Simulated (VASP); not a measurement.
Given:

```yaml
crystal:
  lattice:
    - [2.03971, -3.53288, 0.00000]
    - [2.03971, 3.53288, 0.00000]
    - [0.00000, 0.00000, 5.59614]
  atoms:
    - { symbol: Mn, position: [0.00000, 0.00000, 0.50000], spin: 3.2 }
    - { symbol: Mn, position: [0.00000, 0.00000, 0.01340], spin: 3.2 }
    - { symbol: Sb, position: [0.33333, 0.66667, 0.25000], spin: -0.1 }
    - { symbol: Sb, position: [0.66667, 0.33333, 0.75000], spin: -0.1 }
```

Calculation: PBE GGA, VASP's PBE PAW potentials (set 64) (plane waves; VASP). Numerical set-up: 480 eV cut-off, 8×8×6 Γ-centred mesh, first-order Methfessel-Paxton smearing of 0.10 eV, potentials Mn_pv Sb.

Unless said otherwise, spin-orbit coupling is left out, though it shifts the bands of the heavy elements here.

**Question.** Estimate the cell moment, energy per atom (σ→0), largest force, band gap (on the k-mesh) with the smallest direct gap where there is one.

**Answer.** 
| Property | Result |
|---|---|
| band gap (on the k-mesh) | none (metal, semimetal or under 0.01 eV) |
| cell moment | 6.23 μB |
| energy per atom (σ→0) | -6.588 eV/atom |
| largest force | 0.523 eV/Å |

**Question.** Give the moment on each site (PAW-sphere projection).

**Answer.** 
```tsv
site	moment (μB)
Mn1	3.17
Mn2	3.17
Sb3	-0.13
Sb4	-0.13
```

Total energies compare only between runs with the same potentials, cut-off and functional.

The compound is MnSb in the NiAs type structure. This cell was strained or had an atom moved on purpose.
